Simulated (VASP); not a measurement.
# AuS in VASP: a series of runs

The runs below take AuS through single point, with PBEsol.

Program: VASP 6.6.1. These are calculated values, not measurements. Logs are shortened: lines on timing, memory, paths and dates and some standing lists are left out, and cuts for length are marked.

### 1 The cell of the first run

It takes space group Fm-3m (No. 225, cubic). The conventional cell has a = 5.245 Å, b = 5.245 Å, c = 5.245 Å, α = 90.00°, β = 90.00°, γ = 90.00°. Within 3.5 Å of Au (site symmetry m-3m) lie 6 S at 2.62 Å. S (site symmetry m-3m) has 6 Au at 2.62 Å within 3.5 Å.

### 2 Single point, PBEsol (volume scaled by 1.040)

The input, INCAR:

```
SYSTEM = AuS
  PREC = Accurate
  ENCUT = 520
  EDIFF = 1E-7
  ISMEAR = 0
  SIGMA = 0.05
  LREAL = .FALSE.
  LASPH = .TRUE.
  NELM = 100
  ALGO = Normal
  ISIF = 2
  LWAVE = .FALSE.
  LCHARG = .FALSE.
  GGA = PS
  NBANDS = 16
```

The input, KPOINTS:

```
Automatic mesh
0
G
  10 10 10
  0 0 0
```

The input, POSCAR:

```
AuS
1.0
    0.0000000000      2.6226708804      2.6226708804
    2.6226708804      0.0000000000      2.6226708804
    2.6226708804      2.6226708804      0.0000000000
Au S
1 1
Direct
    0.5000000000      0.5000000000      0.5000000000
    0.0000000000      0.0000000000      0.0000000000
```

Potentials or basis: VASP PAW PBE potentials, release 64 (Au, S).

Command:

```sh
cat potpaw_PBE.64/Au/POTCAR potpaw_PBE.64/S/POTCAR > POTCAR
mpirun -np 1 vasp_std > vasp.out
```

OUTCAR:

```text
SYSTEM = AuS
   PREC = Accurate
   ENCUT = 520
   EDIFF = 1E-7
   ISMEAR = 0
   LREAL = .FALSE.
   LASPH = .TRUE.
   NELM = 100
   ISIF = 2
   GGA = PS

 ion  position               nearest neighbor table
   1  0.500  0.500  0.500-   2 2.62   2 2.62   2 2.62   2 2.62   2 2.62   2 2.62
   2  0.000  0.000  0.000-   1 2.62   1 2.62   1 2.62   1 2.62   1 2.62   1 2.62

  LATTYP: Found a face centered cubic cell.
 ALAT       =     5.2453417608

  Lattice vectors:

 A1 = (   0.0000000000,   2.6226708804,   2.6226708804)
 A2 = (   2.6226708804,   0.0000000000,   2.6226708804)
 A3 = (   2.6226708804,   2.6226708804,   0.0000000000)

Analysis of symmetry for initial positions (statically):
=====================================================================
 Subroutine PRICEL returns:
 Original cell was already a primitive cell.

 Routine SETGRP: Setting up the symmetry group for a
 face centered cubic supercell.

 Subroutine GETGRP returns: Found 48 space group operations
 (whereof 48 operations were pure point group operations)
 out of a pool of 48 trial point group operations.

The static configuration has the point symmetry O_h .

Analysis of symmetry for dynamics (positions and initial velocities):
=====================================================================
 Subroutine PRICEL returns:
 Original cell was already a primitive cell.

 Routine SETGRP: Setting up the symmetry group for a
 face centered cubic supercell.

 Subroutine GETGRP returns: Found 48 space group operations
 (whereof 48 operations were pure point group operations)
 out of a pool of 48 trial point group operations.

The dynamic configuration has the point symmetry O_h .

 Subroutine INISYM returns: Found 48 space group operations
 (whereof 48 operations are pure point group operations),
 and found     1 'primitive' translations

----------------------------------------------------------------------------------------

                                     Primitive cell

  volume of cell :      36.0796

  direct lattice vectors                    reciprocal lattice vectors
     0.000000000  2.622670880  2.622670880    -0.190645347  0.190645347  0.190645347
     2.622670880  0.000000000  2.622670880     0.190645347 -0.190645347  0.190645347
     2.622670880  2.622670880  0.000000000     0.190645347  0.190645347 -0.190645347

  length of vectors
     3.709016729  3.709016729  3.709016729     0.330207427  0.330207427  0.330207427

  position of ions in fractional coordinates (direct lattice)
     0.500000000  0.500000000  0.500000000
     0.000000000  0.000000000  0.000000000

  ion indices of the primitive-cell ions
   primitive index   ion index
                 1           1
                 2           2

----------------------------------------------------------------------------------------

 KPOINTS: Automatic mesh

Automatic generation of k-mesh.
 Grid dimensions read from file:
 generate k-points for:   10   10   10

 Generating k-lattice:

  Cartesian coordinates                     Fractional coordinates (reciprocal lattice)
    -0.019064535  0.019064535  0.019064535     0.100000000  0.000000000  0.000000000
     0.019064535 -0.019064535  0.019064535     0.000000000  0.100000000  0.000000000
     0.019064535  0.019064535 -0.019064535     0.000000000  0.000000000  0.100000000

  Length of vectors
     0.033020743  0.033020743  0.033020743

  Shift w.r.t. Gamma in fractional coordinates (k-lattice)
     0.000000000  0.000000000  0.000000000

 Subroutine IBZKPT returns following result:
 ===========================================

 Found     47 irreducible k-points:

 Following reciprocal coordinates:
            Coordinates               Weight
  0.000000  0.000000  0.000000      1.000000
  0.100000  0.000000  0.000000      8.000000
  0.200000  0.000000  0.000000      8.000000
  0.300000  0.000000  0.000000      8.000000
  0.400000  0.000000  0.000000      8.000000
  0.500000  0.000000  0.000000      4.000000
[... 16 lines left out ...]
  0.300000  0.300000  0.000000      6.000000
  0.400000  0.300000  0.000000     24.000000
 [... further k-points ...]
   k-points           NKPTS =     47   k-points in BZ     NKDIM =     47   number of bands    NBANDS=     16
   number of dos      NEDOS =    301   number of ions     NIONS =      2
   total plane-waves  NPLWV =  21952
   dimension x,y,z NGX =    28 NGY =   28 NGZ =   28
   dimension x,y,z NGXF=    56 NGYF=   56 NGZF=   56
   ions per type =               1   1
   NGX,Y,Z   is equivalent  to a cutoff of  12.55, 12.55, 12.55 a.u.
   NGXF,Y,Z  is equivalent  to a cutoff of  25.10, 25.10, 25.10 a.u.
 SYSTEM =  AuS
   PREC   = accura    normal or accurate (medium, high low for compatibility)
   ISTART =      0    job   : 0-new  1-cont  2-samecut
   ICHARG =      2    charge: 1-file 2-atom 10-const
   ISPIN  =      1    spin polarized calculation?
   LNONCOLLINEAR =      F non collinear calculations
   LSORBIT =      F    spin-orbit coupling
   LASPH  =      T    aspherical Exc in radial PAW
   ENCUT  =  520.0 eV  38.22 Ry    6.18 a.u.   6.90  6.90  6.90*2*pi/ulx,y,z
   NELM   =    100;   NELMIN=  2; NELMDL= -5     # of ELM steps
   EDIFF  = 0.1E-06   stopping-criterion for ELM
   LREAL  =      F    real-space projection
   EDIFFG = 0.1E-05   stopping-criterion for IOM
   NSW    =      0    number of steps for IOM
   IBRION =     -1    ionic relax: 0-MD 1-quasi-New 2-CG
   NFREE  =      0    steps in history (QN), initial steepest desc. (CG)
   ISIF   =      2    stress and relaxation
   ISYM   =      2    0-nonsym 1-usesym 2-fastsym
   POTIM  = 0.5000    time-step for ionic-motion
   TEBEG  =    0.0;   TEEND  =   0.0 temperature during run
   PSTRESS=    0.0 pullay stress
   NELECT =      17.0000    total number of electrons
   NUPDOWN=      -1.0000    fix difference up-down
   EMIN   =  10.00;   EMAX   =-10.00  energy-range for DOS
   EFERMI =   0.00;   METHOD = LEGACY
   ISMEAR =     0;   SIGMA  =   0.05  broadening in eV -4-tet -1-fermi 0-gaus
   EFERMI_NEDOS =   21; number of points for ismear=-14 and -15
   IALGO  =     38    algorithm
   IMIX   =      4    mixing-type and parameters
     AMIX     =   0.40;   BMIX     =  1.00
     AMIX_MAG =   1.60;   BMIX_MAG =  1.00
  volume/ion in A,a.u.               =      18.04       121.74
  Fermi-wavevector in a.u.,A,eV,Ry     =   1.273906  2.407333 22.080027  1.622836
  Thomas-Fermi vector in A             =   2.406703
   LORBIT       =      0    0 simple, 1 ext, 2 COOP (PROOUT), +10 PAW based schemes
   GGA     = PS    functional components
   LHFCALC =     F    Hartree Fock is set to
   AEXX    =    0.0000 exact exchange contribution
   IVDW    =     0    specifies the selected vdW correction
   LEPSILON=     F    determine dielectric tensor
   LRPA    =     F    only Hartree local field effects (RPA)
 non-spin polarized calculation
 Gauss-broadening in eV      SIGMA  =   0.05
  energy-cutoff  :      520.00
  volume of cell :       36.08
 maximum number of plane-waves:       990
   NGX = 13   NGY = 13   NGZ = 13

 number of electron      17.0000002 magnetization

 Free energy of the ion-electron system (eV)
  ---------------------------------------------------
  ext. energy  EPLUGINS =         0.00000000
  ---------------------------------------------------
  free energy    TOTEN  =        -8.04931777 eV

  energy without entropy =       -8.04786830  energy(sigma->0) =       -8.04859303

 E-fermi :   7.1839     XC(G=0): -11.4744

 val. band max:        7.1212778845   @ k =   0.3000   0.2000   0.1000
 cond. band min:       7.1955930772   @ k =  -0.3000   0.3000   0.1000
 fundamental gap:      0.0743151927
 Fermi energy:         7.1839181425

 k-point     1 :       0.0000    0.0000    0.0000
  band No.  band energies     occupation
      1      -7.3573      2.00000
      2       2.9151      2.00000
      3       2.9151      2.00000
      4       2.9311      2.00000
      5       2.9311      2.00000
      6       2.9311      2.00000
[... 8 lines left out ...]
     15      20.5475      0.00000
     16      20.5475      0.00000

 k-point     2 :       0.1000    0.0000    0.0000
  band No.  band energies     occupation
      1      -7.2449      2.00000
      2       2.6454      2.00000
      3       2.6454      2.00000
      4       2.7549      2.00000
      5       2.9966      2.00000
      6       2.9966      2.00000
[... 8 lines left out ...]
     15      19.4111      0.00000
     16      19.4111      0.00000

 k-point     3 :       0.2000    0.0000    0.0000
  band No.  band energies     occupation
      1      -6.9263      2.00000
      2       2.0208      2.00000
      3       2.1314      2.00000
      4       2.1314      2.00000
      5       3.1801      2.00000
      6       3.1801      2.00000
[... 8 lines left out ...]
     15      19.0225      0.00000
     16      19.0225      0.00000

 k-point     4 :       0.3000    0.0000    0.0000
  band No.  band energies     occupation
      1      -6.4668      2.00000
      2       0.9119      2.00000
      3       1.6718      2.00000
      4       1.6718      2.00000
      5       3.4228      2.00000
      6       3.4228      2.00000
[... 8 lines left out ...]
     15      19.2343      0.00000
     16      19.2829      0.00000
[... 324 lines left out ...]
 k-point    22 :      -0.2000    0.2000    0.0000
  band No.  band energies     occupation
      1      -6.3720      2.00000
      2       0.7700      2.00000
      3       1.5211      2.00000
      4       2.1365      2.00000
      5       3.3226      2.00000
      6       3.5914      2.00000
[... 8 lines left out ...]
     15      20.8802      0.00000
     16      22.0889      0.00000

 k-point    23 :       0.3000    0.3000    0.0000
  band No.  band energies     occupation
      1      -6.4016      2.00000
      2       0.8288      2.00000
      3       2.4838      2.00000
      4       3.0554      2.00000
      5       3.0554      2.00000
      6       3.1644      2.00000
[... 8 lines left out ...]
     15      22.3239      0.00000
     16      24.0384      0.00000

 k-point    24 :       0.4000    0.3000    0.0000
  band No.  band energies     occupation
      1      -6.1873      2.00000
      2       0.8821      2.00000
      3       2.2439      2.00000
      4       2.6301      2.00000
      5       3.1820      2.00000
      6       3.6253      2.00000
[... 8 lines left out ...]
     15      22.1624      0.00000
     16      23.2654      0.00000

 [... further k-points ...]
[... 5 lines left out ...]
  --------------------------------------------------------------------------------------
  -------------------------------------------------------------------------------------
  Total       -1.0331991     -1.0331991     -1.0331991     -0.0000000     -0.0000000      0.0000000
  in kB      -45.8810357    -45.8810357    -45.8810357     -0.0000000     -0.0000000      0.0000000
  external PRESSURE =     -45.8810357 kB  Pullay stress =       0.0000000 kB

 VOLUME and BASIS-vectors are now :
 -----------------------------------------------------------------------------
  energy-cutoff  :      520.00
  volume of cell :       36.08
      direct lattice vectors                 reciprocal lattice vectors
     0.000000000  2.622670880  2.622670880    -0.190645347  0.190645347  0.190645347
     2.622670880  0.000000000  2.622670880     0.190645347 -0.190645347  0.190645347
     2.622670880  2.622670880  0.000000000     0.190645347  0.190645347 -0.190645347

 POSITION                                       TOTAL-FORCE (eV/Angst)
 -----------------------------------------------------------------------------------
      2.62267      2.62267      2.62267         0.000000      0.000000      0.000000
      0.00000      0.00000      0.00000        -0.000000     -0.000000     -0.000000
 -----------------------------------------------------------------------------------
    total drift:                                0.000000      0.000000      0.000000

  FREE ENERGIE OF THE ION-ELECTRON SYSTEM (eV)
  ---------------------------------------------------
  free  energy   TOTEN  =        -8.0493177701 eV

  energy  without entropy=       -8.0478682976  energy(sigma->0) =       -8.04859303
```

It took 35 s on 1 thread of AMD EPYC 7R13 (Zen 3), shared host; peak memory 0.14 GiB.

Results:

```
Free energy : -8.0493 eV
Pressure    : -4.6 GPa
```

Levels at points of the mesh, in eV from the Fermi level:
```csv
k point,band 6,band 7,band 8,band 9,band 10,band 11,band 12,band 13
"(0.00, 0.00, 0.00)",-4.25,-1.73,-1.73,-1.73,0.70,10.62,10.65,10.65
"(0.50, 0.00, 0.00)",-3.47,-2.88,1.48,1.48,3.25,6.06,6.06,7.21
"(0.50, 0.50, 0.00)",-3.21,-3.17,-3.17,-2.52,-0.47,7.80,10.23,12.54
```

Caveat: the cell differs from its parent crystal (volume scaled by 1.040); the PAW data sets were made with another functional, which shifts forces and pressure a little; spin-orbit coupling is left out, which moves the levels of the heavy elements.

### 3 Single point, PBEsol

This run uses another cell than the first one, of 19.68 Å³/atom, 1.091 times its volume.

The input, INCAR:

```
SYSTEM = AuS
PREC = Accurate
ENCUT = 520
EDIFF = 1E-6
ISMEAR = 0
SIGMA = 0.05
LREAL = .FALSE.
LASPH = .TRUE.
NELM = 80
ALGO = Normal
ISIF = 2
LWAVE = .FALSE.
LCHARG = .FALSE.
GGA = PS
NBANDS = 16
```

The input, KPOINTS:

```
regular mesh
0
G
  10 10 10
  0 0 0
```

The input, POSCAR:

```
AuS
1.0
    0.0000000000      2.7000000000      2.7000000000
    2.7000000000      0.0000000000      2.7000000000
    2.7000000000      2.7000000000      0.0000000000
Au S
1 1
Direct
    0.5000000000      0.5000000000      0.5000000000
    0.0000000000      0.0000000000      0.0000000000
```

Potentials or basis: VASP PAW PBE potentials, release 64 (Au, S).

Command:

```sh
cat potpaw_PBE.64/Au/POTCAR potpaw_PBE.64/S/POTCAR > POTCAR
mpirun -np 1 vasp_std > vasp.out
```

Run time: 26 s. Hardware: 1 thread of AMD EPYC 7R13 (Zen 3), shared host; peak memory 0.14 GiB.

It converged, with:

```yaml
Free_energy: -7.8775 eV
Pressure: -11.6 GPa
```

Levels at points of the mesh, in eV from the Fermi level:
```
           k point  band 5  band 6  band 7  band 8  band 9  band 10  band 11  band 12  band 13  band 14
(0.00, 0.00, 0.00)   -3.79   -3.79   -1.50   -1.50   -1.50     0.33    10.50    10.50    10.50    10.82
(0.50, 0.00, 0.00)   -3.14   -3.14   -2.64    1.25    1.25     3.44     6.20     6.20     6.45    12.52
(0.50, 0.50, 0.00)   -2.94   -2.94   -2.78   -2.78   -2.42    -0.41     7.73     9.72    11.91    11.91
```

Caveat: the PAW data sets were made with another functional, which shifts forces and pressure a little; spin-orbit coupling is left out, which moves the levels of the heavy elements.

### 4 Single point, PBEsol (atom 1 (Au) moved 0.02 Å along y)

The input, INCAR:

```
PREC = Accurate
ENCUT = 520
EDIFF = 1E-7
ISMEAR = 0
SIGMA = 0.05
LREAL = F
LASPH = T
NELM = 80
ALGO = Normal
ISIF = 2
LWAVE = F
LCHARG = F
GGA = PS
NBANDS = 16
```

The input, KPOINTS:

```
regular mesh
0
Gamma
  10 10 10
```

The input, POSCAR:

```
AuS
1.0
    0.0000000000      2.5886063639      2.5886063639
    2.5886063639      0.0000000000      2.5886063639
    2.5886063639      2.5886063639      0.0000000000
Au S
1 1
Direct
    0.5038630825      0.4961369175      0.5038630825
    0.0000000000      0.0000000000      0.0000000000
```

Command:

```sh
cat potpaw_PBE.64/Au/POTCAR potpaw_PBE.64/S/POTCAR > POTCAR
mpirun -np 1 vasp_std > vasp.out
```

It took 48 s on 1 thread of AMD EPYC 7R13 (Zen 3), shared host; peak memory 0.17 GiB.

Results (log left out):

```yaml
Free_energy: -8.0686 eV
Pressure: -0.1 GPa
Largest_force: 0.121 eV/Å
```

Forces in eV/Å, atoms in the order of the input:
```
Au   0.000 -0.121  0.000
S    0.000  0.121  0.000
```

Levels at points of the mesh, in eV from the Fermi level:
| k point | band 5 | band 6 | band 7 | band 8 | band 9 | band 10 | band 11 | band 12 | band 13 | band 14 |
| --- | --- | --- | --- | --- | --- | --- | --- | --- | --- | --- |
| (0.00, 0.00, 0.00) | -4.48 | -4.48 | -1.83 | -1.83 | -1.83 | 0.90 | 10.48 | 10.72 | 10.72 | 10.76 |
| (0.50, 0.00, 0.00) | -3.62 | -3.62 | -3.00 | 1.59 | 1.60 | 3.16 | 5.99 | 5.99 | 7.59 | 12.55 |
| (0.50, 0.50, 0.00) | -3.36 | -3.35 | -3.35 | -3.35 | -2.56 | -0.49 | 7.84 | 10.46 | 12.84 | 12.84 |
| (0.50, 0.00, 0.50) | -3.36 | -3.36 | -3.35 | -3.35 | -2.57 | -0.49 | 7.84 | 10.46 | 12.83 | 12.83 |

Caveat: the cell differs from its parent crystal (atom 1 (Au) moved 0.02 Å along y); the PAW data sets were made with another functional, which shifts forces and pressure a little; spin-orbit coupling is left out, which moves the levels of the heavy elements.

### 5 Single point, PBEsol

This run uses another cell than the first one, of 17.52 Å³/atom, 0.971 times its volume.

The input, INCAR:

```
PREC = Accurate ; ENCUT = 520
EDIFF = 1E-6 ; ISMEAR = 0
SIGMA = 0.05 ; LREAL = False
LASPH = True ; NELM = 60
ALGO = Normal ; ISIF = 2
LWAVE = False ; LCHARG = True
GGA = PS ; LELF = True
LVHAR = True ; NBANDS = 16
```

KPOINTS is that of step 4.

The input, POSCAR:

```
AuS
1.0
    0.0000000000      2.5886063639      2.5886063639
    2.6144924275      0.0000000000      2.5886063639
    2.6144924275      2.5886063639      0.0000000000
Au S
1 1
Direct
    0.5000000000      0.5000000000      0.5000000000
    0.0000000000      0.0000000000      0.0000000000
```

Command:

```sh
cat potpaw_PBE.64/Au/POTCAR potpaw_PBE.64/S/POTCAR > POTCAR
mpirun -np 1 vasp_std > vasp.out
```

Run time: 50 s. Hardware: 1 thread of AMD EPYC 7R13 (Zen 3), shared host; peak memory 0.17 GiB.

Results (log left out):

```
Free energy : -8.0680 eV
Pressure    : -1.4 GPa
```

Stress tensor (GPa, compression positive):
```
-1.72  0.00  0.00
 0.00 -1.20  0.00
 0.00  0.00 -1.20
```

Levels at points of the mesh, in eV from the Fermi level:
```
           k point  band 6  band 7  band 8  band 9  band 10  band 11  band 12  band 13
(0.00, 0.00, 0.00)   -4.40   -1.82   -1.82   -1.77     0.85    10.54    10.71    10.71
(0.50, 0.00, 0.00)   -3.57   -2.96    1.52    1.62     3.19     5.96     6.08     7.50
(0.50, 0.50, 0.00)   -3.31   -3.31   -3.27   -2.55    -0.50     7.81    10.42    12.64
(0.00, 0.50, 0.50)   -3.30   -3.29   -3.29   -2.55    -0.44     7.89    10.37    12.79
```

Caveat: the PAW data sets were made with another functional, which shifts forces and pressure a little; spin-orbit coupling is left out, which moves the levels of the heavy elements.

### 6 The runs side by side

```csv
cell,gap on the mesh (eV),pressure (GPa)
"a = 3.709 Å, angles 60.0°, 2 atoms",none,-4.6
"a = 3.818 Å, angles 60.0°, 2 atoms",none,-11.6
"a = 3.661 Å, angles 60.0°, 2 atoms",none,-0.1
"a = 3.661, b = 3.679, c = 3.679 Å, angles 59.7, 60.2, 60.2°, 2 atoms",none,-1.4
```

Alike in all rows: task single point; level PBEsol; potentials or basis VASP PAW PBE potentials, release 64 (Au, S); no spin polarisation; k mesh 10 × 10 × 10; cutoff (eV) 520; smearing gaussian 0.05 eV.

Caveats: the PAW data sets were made with another functional, which shifts forces and pressure a little; spin-orbit coupling is left out, which moves the levels of the heavy elements.

Absolute energies hang on the potentials; compare differences alone.
